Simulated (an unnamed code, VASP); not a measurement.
**LaSeBr: VASP beside the unnamed code**

```
La Se Br
1.0
     4.21607    0.00000    0.00000
    -2.10804    3.65122    0.00000
     0.00000    0.00000   32.00000
La Se Br
1 1 1
Direct
  0.00000 0.00000 0.50483
  0.33333 0.66667 0.55365
  0.33333 0.66667 0.44152
```

The cell was built by a generator and needn't be a form met in nature.

Alike in both runs: functional PBE; dispersion D3(BJ); k mesh 9 × 9 × 1; occupations gaussian, width 0.02 eV; no spin polarisation.

The unnamed code relaxed the structure, and its values are those at the end. VASP's run is a single point on that final structure, the one shown.

|  | VASP | unnamed code |
| --- | --- | --- |
| version | VASP 6.6.1 | unnamed code |
| potentials or method | VASP PAW PBE potentials, release 64 (La, Se, Br) | scalar-relativistic, plane waves, PAW |
| plane-wave cutoff (eV) | 520 | 420 |
| valence electrons in the cell | 24 | 34 |

|  | VASP | unnamed code | unnamed code less VASP |
| --- | --- | --- | --- |
| gap on the k mesh at the Fermi level (eV) | 2.40 | 2.39 | -0.003 |
| least direct gap on the mesh (eV) | 2.40 | 2.39 | -0.003 |

The functional is the same, so the differences come from potentials, cutoffs and numerics. The two sets of potentials don't hold the same shells in valence. The unnamed code warned: «xc_potential_rough_in_thin_density».

Caveats: spin-orbit coupling is left out, which moves the levels of the heavy elements.

Cost of the runs:

- unnamed code: 14 s of wall time on 8 threads of an Intel Xeon Platinum 8175M (Skylake/Cascade Lake), started by `dft run input.yaml --threads 8 --pin off --max-ram 14336MiB --backend cpu --events-out ev --progress --plain --runs-dir out`.

Each time is that of a single run on a host shared with other jobs, which can slow it. The unnamed code's time covers its whole relaxation, of 4 steps. The unnamed code was a development build.
